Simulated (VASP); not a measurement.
A convergence study with VASP on Li2O (antifluorite): one setting is varied, all else stays as given below, so the limit is that of these other settings. The cell's lengths are 1 % over those of the tabulated start and one atom is moved, so it is off equilibrium.

```xyz
3
Lattice="0.0000 2.3331 2.3331 2.3331 0.0000 2.3331 2.3331 2.3331 0.0000" Properties=species:S:1:pos:R:3 pbc="T T T"
Li     1.1665     1.1665     1.1665
Li     3.4996     3.4996     3.4996
O      0.0606     0.0000     0.0000
```

These are PBE GGA, VASP's PBE PAW potentials (set 64) (plane waves; VASP 6.6.1) values and carry that method's errors. The tightest run used: 1000 eV cut-off, 9×9×9 Γ-centred mesh, Gaussian smearing of 0.050 eV, potentials Li_sv O.

The reference is ENCUT = 1000, which took about 40 core-seconds. Times come from single runs on busy shared machines, so they are rough: good to a factor of about 2.

Of the settings ENCUT = 250; ENCUT = 300; ENCUT = 350; ENCUT = 400; ENCUT = 450; ENCUT = 500; ENCUT = 550; ENCUT = 600; ENCUT = 650; ENCUT = 700; ENCUT = 750; ENCUT = 800; ENCUT = 850; ENCUT = 1000, which is the lowest that keeps the difference from the reference in E (eV/atom) within 0.01 from there on, and what does it cost?

ENCUT = 450; its cost over the reference is about 1/3.
| setting | difference in E (eV/atom) | cost over the reference |
|---|---|---|
| ENCUT = 250 | 1.0340 | about 1/6 |
| ENCUT = 300 | 0.2864 | about 1/5 |
| ENCUT = 350 | 0.0661 | about 1/5 |
| ENCUT = 400 | 0.0177 | about 1/3 |
| ENCUT = 450 | 0.0002 | about 1/3 |
| ENCUT = 500 | 0.0031 | about 1/3 |
| ENCUT = 550 | 0.0031 | about 1/2 |
| ENCUT = 600 | 0.0022 | about 1/2 |
| ENCUT = 650 | 0.0014 | about 1/2 |
| ENCUT = 700 | 0.0008 | within a factor of 2 |
| ENCUT = 750 | 0.0005 | within a factor of 2 |
| ENCUT = 800 | 0.0002 | within a factor of 2 |
| ENCUT = 850 | 0.0001 | within a factor of 2 |
| ENCUT = 1000 | 0.0000 | reference |

Left out are rungs that failed or repeat a setting and relaxations that didn't move; long series are thinned to 24 rows.

The compound is Li2O in the antifluorite structure. The cell was not relaxed at this level, it is distorted from the ideal structure.
